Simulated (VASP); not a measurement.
# A VASP study of MnAlGe (PBEsol): structure first, properties next, part 4 of 10

Aim: relax MnAlGe, then compute properties on the relaxed cell. The start is a cell from a database of measured crystal structures.

VASP 6.6.1, plane waves and PAW; the level of theory is named at each step.

Still holding for the runs below: The k-mesh is coarse for a metal.

So far. Step 6 (Magnetic order: antiferromagnetic, q = (1/2, 1/2, 0)): The energy lies +41.4 meV an atom from the first pattern. The run ends antiferromagnetic with a largest moment of 1.66 μB, and the mesh shows no gap. Step 7 (The orders side by side): The session goes on in the lowest magnetic state found: ferromagnetic. The next one lies 2.8 meV an atom higher. Differences this small don't decide the order on unrelaxed cells.

## Step 8: Full relaxation (PBEsol)

This step: PBEsol, spin-polarised from a ferromagnetic start; plane waves and PAW (Mn_pv, Al, Ge_d) (VASP 6.6.1).

System of this step: MnAlGe. Symmetry: P4/nmm, No. 129, tetragonal system. The conventional cell has a = 3.914 Å, b = 3.914 Å, c = 5.933 Å, α = 90.00°, β = 90.00°, γ = 90.00°. Nearest to Mn lie 4 Al at 2.54 Å and 4 Ge at 2.57 Å and 4 Mn at 2.77 Å. Nearest to Al lie 4 Mn at 2.54 Å and 5 Ge at 2.65 to 2.77 Å. Nearest to Ge lie 4 Mn at 2.57 Å and 5 Al at 2.65 to 2.77 Å. Farther neighbours are not listed.

The start need not lie at this functional's minimum. ISIF = 3 frees volume, shape and positions, and EDIFFG sets the threshold on forces and stress at which the search stops.

INCAR reads:

```
SYSTEM = MnAlGe
PREC = Accurate
ENCUT = 410
EDIFF = 1E-06
NELM = 100
ISMEAR = 1
SIGMA = 0.2
LREAL = .FALSE.
ALGO = Normal
GGA = PS
NBANDS = 42
ISPIN = 2
MAGMOM = 1.78 1.78 -0.02 -0.02 -0.06 -0.06
LASPH = .TRUE.
LMAXMIX = 4
LORBIT = 11
LWAVE = .FALSE.
LCHARG = .FALSE.
KPAR = 8
IBRION = 2
NSW = 60
ISIF = 3
EDIFFG = -0.01
```

POSCAR reads:

```
MnAlGe
1.0
    3.9140000000      0.0000000000      0.0000000000
    0.0000000000      3.9140000000      0.0000000000
    0.0000000000      0.0000000000      5.9330000000
Mn Al Ge
2 2 2
Direct
    0.0000000000      0.0000000000      0.0000000000
    0.5000000000      0.5000000000      0.0000000000
    0.5000000000      0.0000000000      0.7270000000
    0.0000000000      0.5000000000      0.2730000000
    0.5000000000      0.0000000000      0.2800000000
    0.0000000000      0.5000000000      0.7200000000
```

KPOINTS reads:

```
Automatic mesh
0
Gamma
6 6 4
0 0 0
```

The projector-augmented-wave data sets are Mn_pv, Al and Ge_d (PBE family, release 64).

Launch:

```console
> mpirun -np 8 vasp_std
```

Output:

```text
[... set-up lines as in an earlier step ...]
 entering main loop
       N       E                     dE             d eps       ncg     rms          rms(c)
DAV:   1     0.564282047581E+03    0.56428E+03   -0.26193E+04  6728   0.274E+03
DAV:   2     0.429123852766E+02   -0.52137E+03   -0.49468E+03  5040   0.671E+02
DAV:   3    -0.382594697386E+02   -0.81172E+02   -0.78797E+02  5420   0.181E+02
DAV:   4    -0.421082190623E+02   -0.38487E+01   -0.38190E+01  5918   0.434E+01
DAV:   5    -0.422081691353E+02   -0.99950E-01   -0.99877E-01  5794   0.800E+00    0.206E+01
DAV:   6    -0.482299023647E+02   -0.60217E+01   -0.58009E+01  5450   0.528E+01    0.338E+01
DAV:   7    -0.385987860032E+02    0.96311E+01   -0.56915E+01  5552   0.440E+01    0.644E+00
DAV:   8    -0.387100036507E+02   -0.11122E+00   -0.18600E+00  5740   0.654E+00    0.335E+00
DAV:   9    -0.386608290071E+02    0.49175E-01   -0.16940E-01  5954   0.276E+00    0.131E+00
DAV:  10    -0.386571971548E+02    0.36319E-02   -0.23039E-02  6630   0.807E-01    0.426E-01
DAV:  11    -0.386555967577E+02    0.16004E-02   -0.39010E-03  5772   0.351E-01    0.168E-01
DAV:  12    -0.386554978366E+02    0.98921E-04   -0.92682E-04  6242   0.171E-01    0.951E-02
DAV:  13    -0.386555149808E+02   -0.17144E-04   -0.48646E-05  5464   0.466E-02    0.414E-02
DAV:  14    -0.386555143993E+02    0.58146E-06   -0.13817E-05  4894   0.247E-02    0.151E-02
DAV:  15    -0.386555148299E+02   -0.43051E-06   -0.45566E-06  4474   0.119E-02
   1 F= -.38655515E+02 E0= -.38653959E+02  d E =-.386555E+02  mag=     3.4532
 curvature:   0.00 expect dE= 0.000E+00 dE for cont linesearch  0.000E+00
 trial: gam= 0.00000 g(F)=  0.563E-01 g(S)=  0.299E+00 ort = 0.000E+00 (trialstep = 0.100E+01)
 search vector abs. value=  0.356E+00
 bond charge predicted
       N       E                     dE             d eps       ncg     rms          rms(c)
DAV:   1    -0.479982916049E+02   -0.93428E+01   -0.88967E+01  5794   0.101E+02    0.281E+01
DAV:   2    -0.597386383288E+02   -0.11740E+02   -0.12117E+02  5338   0.838E+01    0.464E+01
DAV:   3    -0.390062087784E+02    0.20732E+02   -0.12104E+02  5562   0.666E+01    0.980E+00
DAV:   4    -0.389487129179E+02    0.57496E-01   -0.48611E+00  5418   0.106E+01    0.617E+00
DAV:   5    -0.388058396308E+02    0.14287E+00   -0.37436E-01  5818   0.413E+00    0.368E+00
DAV:   6    -0.387672305983E+02    0.38609E-01   -0.80989E-02  5700   0.184E+00    0.129E+00
DAV:   7    -0.387597074543E+02    0.75231E-02   -0.17888E-02  6180   0.960E-01    0.609E-01
DAV:   8    -0.387579698137E+02    0.17376E-02   -0.45835E-03  6146   0.493E-01    0.247E-01
DAV:   9    -0.387580714589E+02   -0.10165E-03   -0.63518E-04  5372   0.184E-01    0.809E-02
DAV:  10    -0.387580751039E+02   -0.36450E-05   -0.69778E-05  5778   0.467E-02    0.349E-02
DAV:  11    -0.387580710417E+02    0.40622E-05   -0.13445E-05  5162   0.184E-02    0.121E-02
DAV:  12    -0.387580712738E+02   -0.23201E-06   -0.22918E-06  4016   0.817E-03
   2 F= -.38758071E+02 E0= -.38756406E+02  d E =-.102556E+00  mag=     3.3728
[... from here on, the cycles between the ionic steps are left out ...]
   3 F= -.38784209E+02 E0= -.38782994E+02  d E =-.128694E+00  mag=     3.3955
   4 F= -.38829404E+02 E0= -.38828629E+02  d E =-.451955E-01  mag=     3.4557
   5 F= -.38836730E+02 E0= -.38835893E+02  d E =-.525215E-01  mag=     3.5258
   6 F= -.38853986E+02 E0= -.38853378E+02  d E =-.172559E-01  mag=     3.5989
   7 F= -.38854928E+02 E0= -.38854458E+02  d E =-.181977E-01  mag=     3.6206
   8 F= -.38856651E+02 E0= -.38856128E+02  d E =-.172305E-02  mag=     3.5697
   9 F= -.38857176E+02 E0= -.38856668E+02  d E =-.224783E-02  mag=     3.5857
  10 F= -.38857759E+02 E0= -.38857182E+02  d E =-.582656E-03  mag=     3.5726
  11 F= -.38857794E+02 E0= -.38857200E+02  d E =-.618597E-03  mag=     3.5678
 curvature:  -0.86 expect dE=-0.120E-03 dE for cont linesearch -0.503E-06
 trial: gam= 0.11300 g(F)=  0.548E-04 g(S)=  0.845E-04 ort = 0.252E-04 (trialstep = 0.111E+01)
 search vector abs. value=  0.159E-03
 bond charge predicted
       N       E                     dE             d eps       ncg     rms          rms(c)
DAV:   1    -0.388609243906E+02   -0.31296E-02   -0.50143E-02  6380   0.213E+00    0.512E-01
DAV:   2    -0.388652260215E+02   -0.43016E-02   -0.36079E-02  5578   0.172E+00    0.775E-01
DAV:   3    -0.388579473326E+02    0.72787E-02   -0.13503E-02  5596   0.110E+00    0.849E-02
DAV:   4    -0.388578586913E+02    0.88641E-04   -0.65523E-04  5940   0.157E-01    0.532E-02
DAV:   5    -0.388578308052E+02    0.27886E-04   -0.50641E-05  5432   0.587E-02    0.186E-02
DAV:   6    -0.388578249909E+02    0.58143E-05   -0.11720E-05  6488   0.340E-02    0.842E-03
DAV:   7    -0.388578246391E+02    0.35187E-06   -0.23143E-06  4122   0.119E-02
  12 F= -.38857825E+02 E0= -.38857211E+02  d E =-.301732E-04  mag=     3.5664
 trial-energy change:   -0.000030  1 .order   -0.000050   -0.000158    0.000058
 step:   0.6665(harm=  0.8163)  dis= 0.00094  next Energy=   -38.857838 (dE=-0.431E-04)
 reached required accuracy - stopping structural energy minimisation
```

It took 2.9 min on 8 MPI ranks of Intel Xeon Platinum 8488C (Sapphire Rapids), shared host; peak memory 2.5 GiB; 23 min of CPU time.

Parts of OUTCAR (step 8):

```text
   k-points           NKPTS =     30   k-points in BZ     NKDIM =     30   number of bands    NBANDS=     42

   NELECT =      60.0000    total number of electrons

 E-fermi :   8.8437

 spin component 1
 k-point     1 :       0.0000    0.0000    0.0000
  band No.  band energies     occupation
    ...
     27       7.0555      1.00000
     28       7.3093      1.00000
     29       7.4858      1.00000
     30       7.4858      1.00000
     31       8.0603      1.00000
     32       9.3315     -0.00152
     33       9.8864     -0.00000
     34      11.6877     -0.00000
     35      11.6877     -0.00000
     36      12.0428     -0.00000
    ...

 k-point     2 :       0.1667    0.0000    0.0000
  band No.  band energies     occupation
    ...
     27       7.0971      1.00000
     28       7.3427      1.00000
     29       7.4223      1.00000
     30       7.8881      1.00000
     31       8.2842      1.00028
     32       9.1514     -0.02592
     33       9.5038     -0.00002
     34      11.2263     -0.00000
     35      11.3726     -0.00000
     36      11.6934     -0.00000
    ...

  Total       -0.0580016     -0.0580016     -0.0496379      0.0000000     -0.0000000      0.0000000
  in kB       -1.0797681     -1.0797681     -0.9240680      0.0000000     -0.0000000      0.0000000
  external PRESSURE =      -1.0278681 kB  Pullay stress =       0.0000000 kB

 POSITION                                       TOTAL-FORCE (eV/Angst)
 -----------------------------------------------------------------------------------
      3.84134      0.00000      5.83250        -0.000000      0.000000      0.000000
      1.92067      1.92067      5.83250        -0.000000     -0.000000      0.000000
      1.92067      0.00000      4.11703        -0.000000      0.000000      0.000646
      0.00000      1.92067      1.71547        -0.000000     -0.000000     -0.000646
      1.92067      0.00000      1.59743         0.000000     -0.000000     -0.007912
      0.00000      1.92067      4.23507        -0.000000      0.000000      0.007912
 -----------------------------------------------------------------------------------
    total drift:                                0.000000     -0.000000      0.000000

  FREE ENERGIE OF THE ION-ELECTRON SYSTEM (eV)
  ---------------------------------------------------
  free  energy   TOTEN  =       -38.8578246391 eV

  energy  without entropy=      -38.8559844010  energy(sigma->0) =      -38.85721123

 reached required accuracy - stopping structural energy minimisation

 magnetization (x)
# of ion       s       p       d       tot
------------------------------------------
    1        0.010   0.022   1.776   1.808
    2        0.010   0.022   1.776   1.808
    3       -0.011  -0.006   0.000  -0.017
    4       -0.011  -0.006   0.000  -0.017
    5       -0.007  -0.056   0.008  -0.054
    6       -0.007  -0.056   0.008  -0.054
--------------------------------------------------
tot         -0.015  -0.079   3.568   3.474

[... 7 parts as in an earlier step ...]

[... 14 further parts left out ...]
```

CONTCAR:

```
MnAlGe
   1.00000000000000
     3.8413389571068635    0.0000000000000000    0.0000000000000000
     0.0000000000000000    3.8413389571068635   -0.0000000000000000
     0.0000000000000000    0.0000000000000000    5.8324986755048496
  Mn              Al              Ge
     2     2     2
Direct
     1.0000000000000000    0.0000000000000000    1.0000000000000000
     0.5000000000000000    0.5000000000000000    1.0000000000000000
     0.5000000000000000    0.0000000000000000    0.7058767588294926
     0.0000000000000000    0.5000000000000000    0.2941232411705074
     0.5000000000000000    0.0000000000000000    0.2738844362127388
     0.0000000000000000    0.5000000000000000    0.7261155637872612
```

The magnetic order is the lowest of the few collinear ones that converged above; longer or canted patterns were not tried. The run keeps the 16 symmetry operations of its start, so it cannot find a distortion of lower symmetry.

Relaxation path:

| step | energy less that of the first step (eV) | largest force (eV/Å) | pressure (GPa) | volume (Å³) |
| --- | --- | --- | --- | --- |
| 1 | 0.0000 | 0.7628 | -6.14 | 90.89 |
| 2 | -0.1026 | 0.7541 | 5.15 | 83.47 |
| 3 | -0.1287 | 0.7767 | 1.30 | 85.65 |
| 4 | -0.1739 | 0.3152 | 0.70 | 85.67 |
| 5 | -0.1812 | 0.3610 | 0.53 | 85.68 |
| 6 | -0.1985 | 0.1494 | -0.54 | 86.30 |
| 7 | -0.1994 | 0.0919 | -0.83 | 86.48 |
| 8 | -0.2011 | 0.0408 | 0.60 | 85.62 |
| 9 | -0.2017 | 0.0420 | 0.13 | 85.90 |
| 10 | -0.2022 | 0.0230 | 0.08 | 85.93 |
| 11 | -0.2023 | 0.0232 | 0.10 | 85.93 |
| 12 | -0.2023 | 0.0079 | -0.10 | 86.06 |

| conventional cell, symmetrised | before | after | change |
| --- | --- | --- | --- |
| a (Å) | 3.914 | 3.841 | -1.9 % |
| b (Å) | 3.914 | 3.841 | -1.9 % |
| c (Å) | 5.933 | 5.832 | -1.7 % |
| volume (Å³/atom) | 15.15 | 14.34 | -5.3 % |

The atoms that moved most (Å, as changes of fractional coordinates times the final cell):

| atom | dx | dy | dz | length |
| --- | --- | --- | --- | --- |
| Al4 | 0.000 | 0.000 | 0.123 | 0.123 |
| Al3 | 0.000 | 0.000 | -0.123 | 0.123 |
| Ge6 | 0.000 | 0.000 | 0.036 | 0.036 |
| Ge5 | 0.000 | 0.000 | -0.036 | 0.036 |

The relaxed structure:

```xyz
6
Lattice="3.8413 0.0000 0.0000 0.0000 3.8413 0.0000 0.0000 0.0000 5.8325" Properties=species:S:1:pos:R:3 pbc="T T T"
Mn    0.0000    0.0000    0.0000
Mn    1.9207    1.9207    0.0000
Al    1.9207    0.0000    4.1170
Al    0.0000    1.9207    1.7155
Ge    1.9207    0.0000    1.5974
Ge    0.0000    1.9207    4.2351
```

Numbers from this step:

| Property | Result |
| --- | --- |
| electrons | 60 |
| bands | 42 |
| irreducible k-points | 30 |
| symmetry operations | 16 |
| free energy (TOTEN) | -38.86 eV |
| energy at zero smearing | -38.86 eV |
| Fermi energy | 8.844 eV |
| pressure | -0.1028 GPa |
| moment of the cell, from the last line of the log | 3.566 μB |
| SCF cycles over all ionic steps | 106 |

Spin moment in the PAW sphere by atom:

| atom | spin moment in the PAW sphere (μB) |
| --- | --- |
| Mn1 | 1.81 |
| Mn2 | 1.81 |
| Al3 | -0.02 |
| Al4 | -0.02 |
| Ge5 | -0.05 |
| Ge6 | -0.05 |

It ends with a largest force of 0.008 eV/Å and a pressure of -0.10 GPa.

## Step 9: Second relaxation

The basis stayed that of the start cell while the cell moved. A rerun from the cell reached resets it; the error of the finite cutoff stays.

INCAR is that of step 8.

POSCAR reads:

```
MnAlGe
1.0
    3.8413389571      0.0000000000      0.0000000000
    0.0000000000      3.8413389571      0.0000000000
    0.0000000000      0.0000000000      5.8324986755
Mn Al Ge
2 2 2
Direct
    0.0000000000      0.0000000000      0.0000000000
    0.5000000000      0.5000000000      0.0000000000
    0.5000000000      0.0000000000      0.7058767588
    0.0000000000      0.5000000000      0.2941232412
    0.5000000000      0.0000000000      0.2738844362
    0.0000000000      0.5000000000      0.7261155638
```

KPOINTS is that of step 8.

Launch:

```console
> mpirun -np 8 vasp_std
```

Output:

```text
[... set-up lines as in an earlier step ...]
 entering main loop
       N       E                     dE             d eps       ncg     rms          rms(c)
DAV:   1     0.559386290293E+03    0.55939E+03   -0.25965E+04  6756   0.279E+03
DAV:   2     0.421799412742E+02   -0.51721E+03   -0.49046E+03  5040   0.661E+02
DAV:   3    -0.384837971675E+02   -0.80664E+02   -0.78116E+02  5410   0.181E+02
DAV:   4    -0.422639873737E+02   -0.37802E+01   -0.37517E+01  5894   0.436E+01
DAV:   5    -0.423596143477E+02   -0.95627E-01   -0.95563E-01  5722   0.788E+00    0.213E+01
DAV:   6    -0.476824493362E+02   -0.53228E+01   -0.55211E+01  5416   0.528E+01    0.317E+01
DAV:   7    -0.388114095015E+02    0.88710E+01   -0.53004E+01  5576   0.441E+01    0.661E+00
DAV:   8    -0.388915820805E+02   -0.80173E-01   -0.17404E+00  5708   0.662E+00    0.338E+00
DAV:   9    -0.388446832509E+02    0.46899E-01   -0.16723E-01  6032   0.275E+00    0.137E+00
DAV:  10    -0.388413900708E+02    0.32932E-02   -0.22701E-02  6740   0.802E-01    0.428E-01
DAV:  11    -0.388396840782E+02    0.17060E-02   -0.44901E-03  5772   0.393E-01    0.171E-01
DAV:  12    -0.388396785798E+02    0.54985E-05   -0.94561E-04  6344   0.165E-01    0.923E-02
DAV:  13    -0.388396945111E+02   -0.15931E-04   -0.42602E-05  5650   0.403E-02    0.413E-02
DAV:  14    -0.388396949080E+02   -0.39685E-06   -0.12579E-05  4530   0.223E-02    0.154E-02
DAV:  15    -0.388396957066E+02   -0.79868E-06   -0.47918E-06  4390   0.128E-02
   1 F= -.38839696E+02 E0= -.38839081E+02  d E =-.388397E+02  mag=     3.5658
 curvature:   0.00 expect dE= 0.000E+00 dE for cont linesearch  0.000E+00
 trial: gam= 0.00000 g(F)=  0.752E-05 g(S)=  0.361E-03 ort = 0.000E+00 (trialstep = 0.100E+01)
 search vector abs. value=  0.368E-03
 bond charge predicted
       N       E                     dE             d eps       ncg     rms          rms(c)
DAV:   1    -0.388508098478E+02   -0.11115E-01   -0.11235E-01  5790   0.382E+00    0.978E-01
DAV:   2    -0.388646833423E+02   -0.13873E-01   -0.12090E-01  5576   0.318E+00    0.143E+00
DAV:   3    -0.388401580095E+02    0.24525E-01   -0.48416E-02  5588   0.205E+00    0.175E-01
DAV:   4    -0.388397791068E+02    0.37890E-03   -0.25214E-03  5834   0.302E-01    0.957E-02
DAV:   5    -0.388396995864E+02    0.79520E-04   -0.17710E-04  5482   0.108E-01    0.397E-02
DAV:   6    -0.388396838701E+02    0.15716E-04   -0.37365E-05  6386   0.588E-02    0.179E-02
DAV:   7    -0.388396829230E+02    0.94709E-06   -0.48446E-06  4636   0.151E-02
   2 F= -.38839683E+02 E0= -.38839074E+02  d E =0.127836E-04  mag=     3.5541
 trial-energy change:    0.000013  1 .order   -0.000040   -0.000368    0.000288
 step:   0.4416(harm=  0.5616)  dis= 0.00019  next Energy=   -38.839772 (dE=-0.768E-04)
 bond charge predicted
       N       E                     dE             d eps       ncg     rms          rms(c)
DAV:   1    -0.388432558064E+02   -0.35719E-02   -0.35249E-02  5772   0.215E+00    0.548E-01
DAV:   2    -0.388476873288E+02   -0.44315E-02   -0.38787E-02  5568   0.179E+00    0.798E-01
DAV:   3    -0.388399215604E+02    0.77658E-02   -0.14438E-02  5576   0.113E+00    0.944E-02
DAV:   4    -0.388398034838E+02    0.11808E-03   -0.77965E-04  5922   0.171E-01    0.537E-02
DAV:   5    -0.388397765424E+02    0.26941E-04   -0.59952E-05  5462   0.635E-02    0.220E-02
DAV:   6    -0.388397694378E+02    0.71046E-05   -0.13278E-05  6534   0.359E-02    0.978E-03
DAV:   7    -0.388397688126E+02    0.62523E-06   -0.25681E-06  4172   0.126E-02
   3 F= -.38839769E+02 E0= -.38839154E+02  d E =-.731059E-04  mag=     3.5607
 curvature:  -0.26 expect dE=-0.894E-06 dE for cont linesearch -0.180E-06
 trial: gam= 0.00000 g(F)=  0.210E-05 g(S)=  0.134E-05 ort =-0.160E-04 (trialstep = 0.888E+00)
 search vector abs. value=  0.344E-05
 reached required accuracy - stopping structural energy minimisation
```

Wall time 44 s (8 MPI ranks); peak memory 2.4 GiB; 5.8 min of CPU time.

From OUTCAR (step 9):

```text
   ENCUT  =  410.0 eV  30.13 Ry    5.49 a.u.   6.34  6.34  9.63*2*pi/ulx,y,z

   NELECT =      60.0000    total number of electrons

 E-fermi :   8.8580

 spin component 1
 k-point     1 :       0.0000    0.0000    0.0000
  band No.  band energies     occupation
    ...
     27       7.0704      1.00000
     28       7.3282      1.00000
     29       7.5026      1.00000
     30       7.5026      1.00000
     31       8.0797      1.00000
     32       9.3521     -0.00132
     33       9.9119     -0.00000
     34      11.7087     -0.00000
     35      11.7087     -0.00000
     36      12.0613     -0.00000
    ...

 k-point     2 :       0.1667    0.0000    0.0000
  band No.  band energies     occupation
    ...
     27       7.1133      1.00000
     28       7.3590      1.00000
     29       7.4385      1.00000
     30       7.9065      1.00000
     31       8.3020      1.00030
     32       9.1705     -0.02480
     33       9.5253     -0.00001
     34      11.2477     -0.00000
     35      11.3922     -0.00000
     36      11.7142     -0.00000
    ...

  Total        0.0045876      0.0045876      0.0111764      0.0000000      0.0000000      0.0000000
  in kB        0.0855140      0.0855140      0.2083325      0.0000000      0.0000000      0.0000000
  external PRESSURE =       0.1264535 kB  Pullay stress =       0.0000000 kB

 POSITION                                       TOTAL-FORCE (eV/Angst)
 -----------------------------------------------------------------------------------
      0.00000      0.00000      0.00000         0.000000     -0.000000      0.000000
      1.91981      1.91981      0.00000        -0.000000      0.000000      0.000000
      1.91981      0.00000      4.11538         0.000000     -0.000000     -0.001361
      0.00000      1.91981      1.71475         0.000000      0.000000      0.001361
      1.91981      3.83962      1.59660         0.000000     -0.000000     -0.004459
      0.00000      1.91981      4.23354        -0.000000      0.000000      0.004459
 -----------------------------------------------------------------------------------
    total drift:                                0.000000      0.000000     -0.000000

  FREE ENERGIE OF THE ION-ELECTRON SYSTEM (eV)
  ---------------------------------------------------
  free  energy   TOTEN  =       -38.8397688126 eV

  energy  without entropy=      -38.8379252168  energy(sigma->0) =      -38.83915428

 magnetization (x)
# of ion       s       p       d       tot
------------------------------------------
    1        0.010   0.022   1.773   1.805
    2        0.010   0.022   1.773   1.805
    3       -0.011  -0.006   0.000  -0.017
    4       -0.011  -0.006   0.000  -0.017
    5       -0.007  -0.056   0.008  -0.054
    6       -0.007  -0.056   0.008  -0.054
--------------------------------------------------
tot         -0.015  -0.079   3.561   3.468

[... 6 parts as in an earlier step ...]

[... 16 further parts left out ...]
```

Little changed from the start: no atom moved by 0.005 Å and no cell edge by 0.1 %.

Numbers from this step:

```
free energy (TOTEN)                               : -38.84 eV
energy at zero smearing                           : -38.84 eV
Fermi energy                                      : 8.858 eV
pressure                                          : 0.01265 GPa
moment of the cell, from the last line of the log : 3.561 μB
SCF cycles over all ionic steps                   : 29
```

It ends with a largest force of 0.004 eV/Å and a pressure of 0.01 GPa. The volume moved by only 0.13 %, so the volume is settled.

[end of part 4 of 10]

[Lines on the potential files, build, host, timing and source positions are cut from VASP's logs without a mark.]

[Logs are printed without paths, hosts, clocks, repeated set-up lines and the standing remarks that a program may print on its own settings, such as how far it seeks lower states.]

[Hosts, paths, dates, database ids (printed as entryN), source tags and the programs' standing remarks are cut or masked in the printed files.]

[A measured line is paired with the nearest computed mode of its activity, which favours agreement.]

[In band tables of VASP the shares of atoms and orbitals are scaled to a sum of 1 inside the atoms' spheres.]
